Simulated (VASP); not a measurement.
```
TiO2
1.0
    4.59471     0.00000     0.00000
    0.00000     4.59471     0.00000
    0.00000     0.00000     2.94372
Ti O
2 4
Direct
  0.00000   0.00000   0.00000
  0.50000   0.50000   0.50000
  0.30427   0.30427   0.00000
  0.80427   0.19573   0.50000
  0.19573   0.80427   0.50000
  0.69573   0.69573   0.00000
```

The numbers are results of PBEsol GGA, VASP's PBE PAW potentials (set 64) (plane waves; VASP 6.6.1), not measurements. Numerical set-up: 600 eV cut-off, 8×8×10 Γ-centred mesh, Gaussian smearing of 0.050 eV, potentials Ti_sv O.

Each row applies one change to this cell, which was relaxed at other settings and keeps the small stress of the first row; at a fixed cut-off the stress holds a Pulay part, so it need not integrate to ΔE exactly. Stress is in GPa, positive when the cell is compressed; gaps are those on the k-mesh, and 0.00 means metallic.

```json
[
 {"change": "none", "ΔE (meV/atom)": "0.0", "σxx": "-0.35", "σyy": "-0.35", "σzz": "-0.52", "largest shear component, with its sign (GPa)": "0.00", "largest force (eV/Å)": "0.015", "gap (eV)": "1.83"},
 {"change": "shear strain γ_yz = +0.5 % with the ions relaxed", "ΔE (meV/atom)": "0.1", "σxx": "-0.31", "σyy": "-0.31", "σzz": "-0.48", "largest shear component, with its sign (GPa)": "-0.60", "largest force (eV/Å)": "0.001", "gap (eV)": "1.83"},
 {"change": "shear strain γ_yz = -0.5 % with the ions relaxed", "ΔE (meV/atom)": "0.1", "σxx": "-0.31", "σyy": "-0.31", "σzz": "-0.48", "largest shear component, with its sign (GPa)": "0.60", "largest force (eV/Å)": "0.001", "gap (eV)": "1.83"},
 {"change": "shear strain γ_yz = +1.0 % with the ions relaxed", "ΔE (meV/atom)": "0.4", "σxx": "-0.31", "σyy": "-0.30", "σzz": "-0.48", "largest shear component, with its sign (GPa)": "-1.19", "largest force (eV/Å)": "0.001", "gap (eV)": "1.83"},
 {"change": "shear strain γ_yz = -1.0 % with the ions relaxed", "ΔE (meV/atom)": "0.4", "σxx": "-0.31", "σyy": "-0.30", "σzz": "-0.48", "largest shear component, with its sign (GPa)": "1.19", "largest force (eV/Å)": "0.001", "gap (eV)": "1.83"},
 {"change": "shear strain γ_yz = +1.5 % with the ions relaxed", "ΔE (meV/atom)": "0.9", "σxx": "-0.30", "σyy": "-0.29", "σzz": "-0.48", "largest shear component, with its sign (GPa)": "-1.80", "largest force (eV/Å)": "0.002", "gap (eV)": "1.83"},
 {"change": "shear strain γ_yz = -1.5 % with the ions relaxed", "ΔE (meV/atom)": "0.9", "σxx": "-0.30", "σyy": "-0.29", "σzz": "-0.48", "largest shear component, with its sign (GPa)": "1.80", "largest force (eV/Å)": "0.002", "gap (eV)": "1.83"},
 {"change": "shear strain γ_yz = +2.0 % with the ions relaxed", "ΔE (meV/atom)": "1.5", "σxx": "-0.29", "σyy": "-0.27", "σzz": "-0.48", "largest shear component, with its sign (GPa)": "-2.39", "largest force (eV/Å)": "0.001", "gap (eV)": "1.83"},
 {"change": "shear strain γ_yz = -2.0 % with the ions relaxed", "ΔE (meV/atom)": "1.5", "σxx": "-0.29", "σyy": "-0.27", "σzz": "-0.48", "largest shear component, with its sign (GPa)": "2.39", "largest force (eV/Å)": "0.001", "gap (eV)": "1.83"},
 {"change": "shear strain γ_yz = +2.5 % with the ions relaxed", "ΔE (meV/atom)": "2.4", "σxx": "-0.27", "σyy": "-0.25", "σzz": "-0.48", "largest shear component, with its sign (GPa)": "-3.00", "largest force (eV/Å)": "0.003", "gap (eV)": "1.82"},
 {"change": "shear strain γ_yz = -2.5 % with the ions relaxed", "ΔE (meV/atom)": "2.4", "σxx": "-0.27", "σyy": "-0.25", "σzz": "-0.48", "largest shear component, with its sign (GPa)": "3.00", "largest force (eV/Å)": "0.003", "gap (eV)": "1.82"},
 {"change": "shear strain γ_yz = +3.0 % with the ions relaxed", "ΔE (meV/atom)": "3.5", "σxx": "-0.25", "σyy": "-0.22", "σzz": "-0.48", "largest shear component, with its sign (GPa)": "-3.58", "largest force (eV/Å)": "0.002", "gap (eV)": "1.82"},
 {"change": "shear strain γ_yz = -3.0 % with the ions relaxed", "ΔE (meV/atom)": "3.5", "σxx": "-0.25", "σyy": "-0.22", "σzz": "-0.48", "largest shear component, with its sign (GPa)": "3.58", "largest force (eV/Å)": "0.002", "gap (eV)": "1.82"}
]
```

Failed runs are left out, and for metals the shear rows, which the mesh's noise covers.

The compound is TiO2 in the rutile structure.
